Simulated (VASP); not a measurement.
Data:

```
EuS
1.0
    0.00000     2.88859     2.88859
    2.88859     0.00000     2.88859
    2.88859     2.88859     0.00000
Eu S
1 1
Direct
  0.00000   0.00000   0.00000
  0.50000   0.50000   0.50000
```

Level of theory: PBEsol GGA with spin-orbit coupling, VASP's PBE PAW potentials (set 64) (plane waves; VASP). Run with 400 eV cut-off, 7×7×7 Γ-centred mesh, Gaussian smearing of 0.050 eV, potentials Eu_2 S.

The 4f electrons are frozen in the core of the lanthanide potential, so 4f levels, which can set the real gap, and their magnetism are missing.

**Question.** The job: EuS (rock salt), 2 atoms, PBEsol+SOC, static run, 400 eV, 7×7×7 Γ-centred mesh, with a band structure along six high-symmetry lines (8 k-points each) in the same run. Roughly how much core time does it take on a busy server core?

**Answer.** About 2 core-minutes (one run on a shared machine, a rough figure). It had 20 irreducible k-points, 22 bands, up to 1786 plane-wave coefficients per band (both spinor components counted) and 13 electronic steps.

The compound is EuS in the rock salt structure. It was relaxed first with the 4f electrons frozen in the core, which changed the volume by -9 % and left the cell clearly smaller than that of real EuS.
